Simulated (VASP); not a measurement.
# TaO2 (P-3m1) in VASP: notebook

The runs below take TaO2 through single point, with r2SCAN.

Program: VASP 6.6.1. These are calculated values, not measurements. Logs are shortened: lines on timing, memory, paths and dates and some standing lists are left out, and cuts for length are marked.

### Step 1. The cell of the first run

Symmetry: P-3m1, No. 164, trigonal system. Conventional cell: a = 3.055 Å, b = 3.055 Å, c = 4.824 Å, α = 90.00°, β = 90.00°, γ = 120.00°. Ta (site symmetry -3m) has 6 O at 2.07 Å within 2.7 Å. O (site symmetry 3m) has 3 Ta at 2.07 Å and 3 O at 2.79 Å within 2.8 Å.

### Step 2. Single point, r2SCAN, collinear spin

POSCAR reads:

```
TaO2
1.0
    3.0547253200      0.0000000000      0.0000000000
   -1.5273626600      2.6454697287      0.0000000000
    0.0000000000      0.0000000000      4.8238293012
Ta O
1 2
Direct
    0.0000000000      0.0000000000      0.0000000000
    0.3333333333      0.6666666667      0.2239576314
    0.6666666667      0.3333333333      0.7760423686
```

INCAR.step1 reads:

```
  PREC = Accurate
  ENCUT = 660
  ISMEAR = 0
  SIGMA = 0.1
  LREAL = F
  LASPH = T
  NELM = 200
  ISPIN = 2
  MAGMOM = 0.18 0 0
  LMAXMIX = 4
  NBANDS = 24
  GGA = PE
  ALGO = Normal
  EDIFF = 1E-5
  LWAVE = T
  LCHARG = F
  GGA_COMPAT = F
```

INCAR.step2 reads:

```
  PREC = Accurate
  ENCUT = 660
  EDIFF = 1E-6
  ISMEAR = 0
  SIGMA = 0.1
  LREAL = F
  LASPH = T
  NELM = 200
  ALGO = Normal
  ISIF = 2
  LWAVE = F
  LCHARG = F
  ISPIN = 2
  MAGMOM = 0.18 0 0
  LORBIT = 11
  LMAXMIX = 4
  METAGGA = R2SCAN
  LMIXTAU = T
  NBANDS = 24
  ISTART = 1
  GGA_COMPAT = F
```

KPOINTS reads:

```
Automatic mesh
0
Gamma
  6 6 4
```

Potentials or basis: VASP PAW PBE potentials, release 64 (Ta_sv_GW, O).

Started as:

```bash
$ cat potpaw_PBE.64/Ta_sv_GW/POTCAR potpaw_PBE.64/O/POTCAR > POTCAR
$ cp INCAR.step1 INCAR
$ mpirun -np 1 vasp_std > vasp.out
$ cp INCAR.step2 INCAR
$ mpirun -np 1 vasp_std > vasp.out
```

OUTCAR:

```text
PREC = Accurate
   ENCUT = 660
   EDIFF = 1E-6
   ISMEAR = 0
   LREAL = F
   LASPH = T
   NELM = 200
   ISIF = 2
   ISPIN = 2
   LORBIT = 11
   METAGGA = R2SCAN
   ISTART = 1

 ion  position               nearest neighbor table
   1  0.000  0.000  0.000-   2 2.07   3 2.07   2 2.07   3 2.07   3 2.07   2 2.07
   2  0.333  0.667  0.224-   1 2.07   1 2.07   1 2.07
   3  0.667  0.333  0.776-   1 2.07   1 2.07   1 2.07

  LATTYP: Found a hexagonal cell.
 ALAT       =     3.0547253200
 C/A-ratio  =     1.5791368440

  Lattice vectors:

 A1 = (   3.0547253200,   0.0000000000,   0.0000000000)
 A2 = (  -1.5273626600,   2.6454697287,   0.0000000000)
 A3 = (   0.0000000000,   0.0000000000,   4.8238293012)

Analysis of symmetry for initial positions (statically):
=====================================================================
 Subroutine PRICEL returns:
 Original cell was already a primitive cell.

 Routine SETGRP: Setting up the symmetry group for a
 hexagonal supercell.

 Subroutine GETGRP returns: Found 12 space group operations
 (whereof 12 operations were pure point group operations)
 out of a pool of 24 trial point group operations.

The static configuration has the point symmetry D_3d.

Analysis of symmetry for dynamics (positions and initial velocities):
=====================================================================
 Subroutine PRICEL returns:
 Original cell was already a primitive cell.

 Routine SETGRP: Setting up the symmetry group for a
 hexagonal supercell.

 Subroutine GETGRP returns: Found 12 space group operations
 (whereof 12 operations were pure point group operations)
 out of a pool of 24 trial point group operations.

The dynamic configuration has the point symmetry D_3d.

Analysis of structural, dynamic, and magnetic symmetry:
=====================================================================
 Subroutine PRICEL returns:
 Original cell was already a primitive cell.

 Routine SETGRP: Setting up the symmetry group for a
 hexagonal supercell.

 Subroutine GETGRP returns: Found 12 space group operations
 (whereof 12 operations were pure point group operations)
 out of a pool of 24 trial point group operations.

The overall configuration has the point symmetry D_3d.

 Subroutine INISYM returns: Found 12 space group operations
 (whereof 12 operations are pure point group operations),
 and found     1 'primitive' translations

----------------------------------------------------------------------------------------

                                     Primitive cell

  volume of cell :      38.9822

  direct lattice vectors                    reciprocal lattice vectors
     3.054725320  0.000000000  0.000000000     0.327361676  0.189002352  0.000000000
    -1.527362660  2.645469729  0.000000000     0.000000000  0.378004703  0.000000000
     0.000000000  0.000000000  4.823829301     0.000000000  0.000000000  0.207304185

  length of vectors
     3.054725320  3.054725320  4.823829301     0.378004703  0.378004703  0.207304185

  position of ions in fractional coordinates (direct lattice)
     0.000000000  0.000000000  0.000000000
     0.333333333  0.666666667  0.223957631
     0.666666667  0.333333333  0.776042369

  ion indices of the primitive-cell ions
   primitive index   ion index
                 1           1
                 2           2
                 3           3

----------------------------------------------------------------------------------------

 KPOINTS: Automatic mesh

Automatic generation of k-mesh.
 Grid dimensions read from file:
 generate k-points for:    6    6    4

 Generating k-lattice:

  Cartesian coordinates                     Fractional coordinates (reciprocal lattice)
     0.054560279  0.031500392  0.000000000     0.166666667  0.000000000  0.000000000
     0.000000000  0.063000784  0.000000000     0.000000000  0.166666667  0.000000000
     0.000000000  0.000000000  0.051826046     0.000000000  0.000000000  0.250000000

  Length of vectors
     0.063000784  0.063000784  0.051826046

  Shift w.r.t. Gamma in fractional coordinates (k-lattice)
     0.000000000  0.000000000  0.000000000

 Subroutine IBZKPT returns following result:
 ===========================================

 Found     24 irreducible k-points:

 Following reciprocal coordinates:
            Coordinates               Weight
  0.000000  0.000000  0.000000      1.000000
  0.166667  0.000000  0.000000      6.000000
  0.333333  0.000000  0.000000      6.000000
  0.500000  0.000000  0.000000      3.000000
  0.166667  0.166667  0.000000      6.000000
  0.333333  0.166667  0.000000     12.000000
[... 16 lines left out ...]
  0.333333  0.166667  0.500000     12.000000
  0.333333  0.333333  0.500000      2.000000
   k-points           NKPTS =     24   k-points in BZ     NKDIM =     24   number of bands    NBANDS=     24
   number of dos      NEDOS =    301   number of ions     NIONS =      3
   total plane-waves  NPLWV =  31360
   dimension x,y,z NGX =    28 NGY =   28 NGZ =   40
   dimension x,y,z NGXF=    56 NGYF=   56 NGZF=   80
   ions per type =               1   2
   NGX,Y,Z   is equivalent  to a cutoff of  15.24, 15.24, 13.79 a.u.
   NGXF,Y,Z  is equivalent  to a cutoff of  30.48, 30.48, 27.57 a.u.
 SYSTEM =  unknown system
   PREC   = accura    normal or accurate (medium, high low for compatibility)
   ISTART =      1    job   : 0-new  1-cont  2-samecut
   ICHARG =      0    charge: 1-file 2-atom 10-const
   ISPIN  =      2    spin polarized calculation?
   LNONCOLLINEAR =      F non collinear calculations
   LSORBIT =      F    spin-orbit coupling
   LASPH  =      T    aspherical Exc in radial PAW
   ENCUT  =  660.0 eV  48.51 Ry    6.96 a.u.   6.40  6.40 10.10*2*pi/ulx,y,z
   NELM   =    200;   NELMIN=  2; NELMDL=  0     # of ELM steps
   EDIFF  = 0.1E-05   stopping-criterion for ELM
   LREAL  =      F    real-space projection
   EDIFFG = 0.1E-04   stopping-criterion for IOM
   NSW    =      0    number of steps for IOM
   IBRION =     -1    ionic relax: 0-MD 1-quasi-New 2-CG
   NFREE  =      0    steps in history (QN), initial steepest desc. (CG)
   ISIF   =      2    stress and relaxation
   ISYM   =      2    0-nonsym 1-usesym 2-fastsym
   POTIM  = 0.5000    time-step for ionic-motion
   TEBEG  =    0.0;   TEEND  =   0.0 temperature during run
   PSTRESS=    0.0 pullay stress
   NELECT =      25.0000    total number of electrons
   NUPDOWN=      -1.0000    fix difference up-down
   EMIN   =  10.00;   EMAX   =-10.00  energy-range for DOS
   EFERMI =   0.00;   METHOD = LEGACY
   ISMEAR =     0;   SIGMA  =   0.10  broadening in eV -4-tet -1-fermi 0-gaus
   EFERMI_NEDOS =   21; number of points for ismear=-14 and -15
   IALGO  =     38    algorithm
   IMIX   =      4    mixing-type and parameters
     AMIX     =   0.40;   BMIX     =  1.00
     AMIX_MAG =   1.60;   BMIX_MAG =  1.00
  volume/ion in A,a.u.               =      12.99        87.69
  Fermi-wavevector in a.u.,A,eV,Ry     =   1.411776  2.667870 27.117937  1.993112
  Thomas-Fermi vector in A             =   2.533593
   LORBIT       =     11    0 simple, 1 ext, 2 COOP (PROOUT), +10 PAW based schemes
   METAGGA = R2SCAN    functional components
   LHFCALC =     F    Hartree Fock is set to
   AEXX    =    0.0000 exact exchange contribution
   IVDW    =     0    specifies the selected vdW correction
   LEPSILON=     F    determine dielectric tensor
   LRPA    =     F    only Hartree local field effects (RPA)
 spin polarized calculation
 Gauss-broadening in eV      SIGMA  =   0.10
  energy-cutoff  :      660.00
  volume of cell :       38.98
 maximum number of plane-waves:      1526
 NGX is ok and might be reduce to    28
   NGX = 13   NGY = 13   NGZ = 21

 number of electron      24.9999997 magnetization       0.6002968

 Free energy of the ion-electron system (eV)
  ---------------------------------------------------
  ext. energy  EPLUGINS =         0.00000000
  ---------------------------------------------------
  free energy    TOTEN  =       -70.53912292 eV

  energy without entropy =      -70.53302405  energy(sigma->0) =      -70.53607349

 E-fermi :   7.0228     XC(G=0): -11.5468

 val. band max:        6.9893738729   @ k =   0.3333   0.0000   0.0000
 cond. band min:       7.0255533011   @ k =   0.0000   0.3333   0.2500
 fundamental gap:      0.0361794282
 Fermi energy:         7.0227670119

 spin component 1

 k-point     1 :       0.0000    0.0000    0.0000
  band No.  band energies     occupation
      1     -65.3267      1.00000
      2     -31.2054      1.00000
      3     -30.8722      1.00000
      4     -30.8722      1.00000
      5     -15.8793      1.00000
      6     -13.8795      1.00000
[... 16 lines left out ...]
     23      23.6686      0.00000
     24      28.9601      0.00000
[... 597 lines left out ...]
      1     -65.2685      1.00000
      2     -31.4690      1.00000
      3     -31.4690      1.00000
      4     -30.9767      1.00000
      5     -14.4871      1.00000
      6     -14.4871      1.00000
[... 16 lines left out ...]
     23      19.7831      0.00000
     24      27.4861      0.00000
 Fermi energy:         7.0227670119

 spin component 2

 k-point     1 :       0.0000    0.0000    0.0000
  band No.  band energies     occupation
      1     -65.1008      1.00000
      2     -30.7923      1.00000
      3     -30.5362      1.00000
      4     -30.5362      1.00000
      5     -15.7998      1.00000
      6     -13.8091      1.00000
[... 16 lines left out ...]
     23      23.9514      0.00000
     24      29.1408      0.00000
[... 598 lines left out ...]
      2     -31.1326      1.00000
      3     -31.1326      1.00000
      4     -30.5592      1.00000
      5     -14.4151      1.00000
      6     -14.4151      1.00000
[... 16 lines left out ...]
     23      20.1101      0.00000
     24      27.7421      0.00000

------------------------ aborting loop because EDIFF is reached ----------------------------------------

  FORCE on cell =-STRESS in cart. coord.  units (eV):
  Direction    XX          YY          ZZ          XY          YZ          ZX
  --------------------------------------------------------------------------------------
  -------------------------------------------------------------------------------------
  Total        0.0320472      0.0320472     -0.0732001     -0.0000000     -0.0000000      0.0000000
  in kB        1.3171438      1.3171438     -3.0085358     -0.0000000     -0.0000000      0.0000000
  external PRESSURE =      -0.1247494 kB  Pullay stress =       0.0000000 kB

 VOLUME and BASIS-vectors are now :
 -----------------------------------------------------------------------------
  energy-cutoff  :      660.00
  volume of cell :       38.98
      direct lattice vectors                 reciprocal lattice vectors
     3.054725320  0.000000000  0.000000000     0.327361676  0.189002352  0.000000000
    -1.527362660  2.645469729  0.000000000     0.000000000  0.378004703  0.000000000
     0.000000000  0.000000000  4.823829301     0.000000000  0.000000000  0.207304185

 POSITION                                       TOTAL-FORCE (eV/Angst)
 -----------------------------------------------------------------------------------
      0.00000      0.00000      0.00000        -0.000000      0.000000      0.000000
     -0.00000      1.76365      1.08033         0.000000     -0.000000     -0.004963
      1.52736      0.88182      3.74350        -0.000000      0.000000      0.004963
 -----------------------------------------------------------------------------------
    total drift:                               -0.000000      0.000000      0.000000

  FREE ENERGIE OF THE ION-ELECTRON SYSTEM (eV)
  ---------------------------------------------------
  free  energy   TOTEN  =       -70.5391229220 eV

  energy  without entropy=      -70.5330240507  energy(sigma->0) =      -70.53607349

 total charge

# of ion       s       p       d       f       tot
--------------------------------------------------
    1        2.700   6.082   2.145   0.182  11.108
    2        1.573   3.502   0.000   0.000   5.075
    3        1.573   3.502   0.000   0.000   5.075
--------------------------------------------------
tot          5.845  13.087   2.145   0.182  21.258

 magnetization (x)

# of ion       s       p       d       f       tot
--------------------------------------------------
    1        0.036  -0.001   0.410   0.004   0.449
    2        0.001   0.028   0.000   0.000   0.029
    3        0.001   0.028   0.000   0.000   0.029
--------------------------------------------------
tot          0.038   0.054   0.410   0.004   0.507
```

Run time: 6.8 min. Hardware: 1 thread of Intel Xeon Platinum 8175M at 2.50GHz (Skylake/Cascade Lake), shared host; peak memory 0.24 GiB.

What came out:

```
Free energy                                           : -70.5391 eV
Pressure                                              : 0.0 GPa
Largest force                                         : 0.005 eV/Å
Net moment                                            : 0.60 μB per cell
Site moments                                          : Ta +0.45; O +0.03 μB
Valence electrons inside the program's atomic spheres : Ta 11.11; O 5.08
```

Forces on the atoms (eV/Å):
```
Ta   0.000  0.000  0.000
O    0.000  0.000 -0.005
O    0.000  0.000  0.005
```

Levels at points of the mesh, in eV from the Fermi level:
Spin up:
| k point | band 11 | band 12 | band 13 | band 14 | band 15 | band 16 |
| --- | --- | --- | --- | --- | --- | --- |
| (0.00, 0.00, 0.00) | -4.68 | -4.53 | -0.24 | -0.24 | 1.52 | 2.64 |
| (0.50, 0.00, 0.00) | -5.45 | -5.40 | -0.84 | 1.91 | 2.23 | 5.65 |
| (0.00, 0.00, 0.50) | -4.74 | -4.74 | -0.27 | -0.27 | 1.52 | 4.48 |
| (0.50, 0.00, 0.50) | -5.26 | -4.81 | -0.82 | 2.01 | 2.23 | 5.47 |
Spin down:
| k point | band 8 | band 9 | band 10 | band 11 | band 12 | band 13 | band 14 | band 15 | band 16 | band 17 |
| --- | --- | --- | --- | --- | --- | --- | --- | --- | --- | --- |
| (0.00, 0.00, 0.00) | -8.05 | -8.05 | -4.63 | -4.63 | -4.39 | 0.46 | 0.46 | 2.11 | 2.93 | 5.61 |
| (0.50, 0.00, 0.00) | -7.25 | -6.44 | -6.25 | -5.34 | -5.33 | -0.28 | 2.47 | 2.91 | 5.91 | 6.46 |
| (0.00, 0.00, 0.50) | -8.02 | -7.90 | -5.68 | -4.69 | -4.69 | 0.42 | 0.42 | 2.11 | 4.84 | 5.75 |
| (0.50, 0.00, 0.50) | -7.35 | -6.69 | -6.21 | -5.20 | -4.69 | -0.24 | 2.60 | 2.91 | 5.72 | 6.37 |

Caveat: the k points lie up to 0.40 Å⁻¹ apart; the PAW data sets were made with another functional, which shifts forces and pressure a little; spin-orbit coupling is left out, which moves the levels of the heavy elements.

(Continued in part 2 of 3.)
